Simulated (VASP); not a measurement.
The cell holds one KBr (rock salt) (100) slab, with vacuum along c, ions free to move until forces fall under 0.03 eV/Å, no reconstruction beyond this cell, dipole correction on. Ionisation potential and electron affinity count from the cell's own band edges, surface states included.

```yaml
crystal:
  lattice:
    - [4.74132, 0.00000, 0.00000]
    - [0.00000, 4.74132, 0.00000]
    - [0.00000, 0.00000, 35.35489]
  atoms:
    - { symbol: K, position: [0.00000, 0.50000, 0.26409] }
    - { symbol: K, position: [0.50000, 0.00000, 0.35747] }
    - { symbol: K, position: [0.00000, 0.50000, 0.45258] }
    - { symbol: K, position: [0.50000, 0.00000, 0.54742] }
    - { symbol: K, position: [0.00000, 0.50000, 0.64253] }
    - { symbol: K, position: [0.50000, 0.00000, 0.73591] }
    - { symbol: Br, position: [0.00000, 0.50000, 0.35759] }
    - { symbol: Br, position: [0.50000, 0.00000, 0.26211] }
    - { symbol: Br, position: [0.00000, 0.50000, 0.54740] }
    - { symbol: Br, position: [0.50000, 0.00000, 0.45260] }
    - { symbol: Br, position: [0.00000, 0.50000, 0.73789] }
    - { symbol: Br, position: [0.50000, 0.00000, 0.64241] }
```

Method: PBE GGA, VASP's PBE PAW potentials (set 64) (plane waves; VASP 6.6.1). Run with 400 eV cut-off, 4×4×1 Γ-centred mesh, Gaussian smearing of 0.050 eV, potentials K_sv Br.

Slab and bulk use different k-meshes, so the surface energy is good to a few per cent at best.

**Question.** Predict its surface energy, ionisation potential, electron affinity, band gap (on the k-mesh).

**Answer.** 
| Property | Value |
|---|---|
| surface energy | 0.10 J/m² |
| ionisation potential | 6.00 eV |
| electron affinity | 1.70 eV |
| band gap (on the k-mesh) | 4.29 eV |

The cell is a thin slab with vacuum, built from KBr (rock salt): (100) face.
